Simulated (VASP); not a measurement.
Method: PBE GGA, VASP's PBE PAW potentials (set 64) (plane waves; VASP).

VASP input:

INCAR:
```
DIPOL = 0.5 0.5 0.5
ENCUT = 400   # plane-wave cut-off (eV)
LREAL = .FALSE.
SYSTEM = Cs(100) slab
ISMEAR = 1   # Methfessel-Paxton
LVHAR = .TRUE.
LDIPOL = .TRUE.
PREC = Normal
LMAXMIX = 4   # l cut-off of mixed one-centre charges
GGA = PE   # PBE
SIGMA = 0.1   # width (eV)
IDIPOL = 3
EDIFF = 1E-6
LORBIT = 11   # lm-projected
LASPH = .TRUE.   # aspherical one-centre terms
LCHARG = .FALSE.
NELM = 100   # most electronic steps
ALGO = Normal   # blocked Davidson
NELMIN = 4
LWAVE = .FALSE.
```

**KPOINTS**
```
Automatic mesh
0
Gamma
5 5 1
0 0 0
```

### POSCAR
```
Cs(100) slab
1
    6.1495753568     0.0000000000     0.0000000000
    0.0000000000     6.1495753568     0.0000000000
    0.0000000000     0.0000000000    27.4210573287
Cs
4
Direct
  0.5000000000   0.0000000000   0.3318010000
  0.0000000000   0.5000000000   0.4439340000
  0.5000000000   0.0000000000   0.5560660000
  0.0000000000   0.5000000000   0.6681990000
```

POTCAR, in this order: Cs_sv (PBE.64 set). Program: vasp_std. Read from the step before: WAVECAR.

Problem. What will the output report for the number of irreducible k-points (NKPTS), largest plane-wave count, number of space-group operations, FFT grid (NGX, NGY, NGZ)?

Solution. 
number of irreducible k-points (NKPTS): 6
largest plane-wave count: 18884
number of space-group operations: 16
FFT grid (NGX, NGY, NGZ): 30 × 30 × 140

The cell is a thin slab with vacuum, built from Cs (bcc): (100) face.
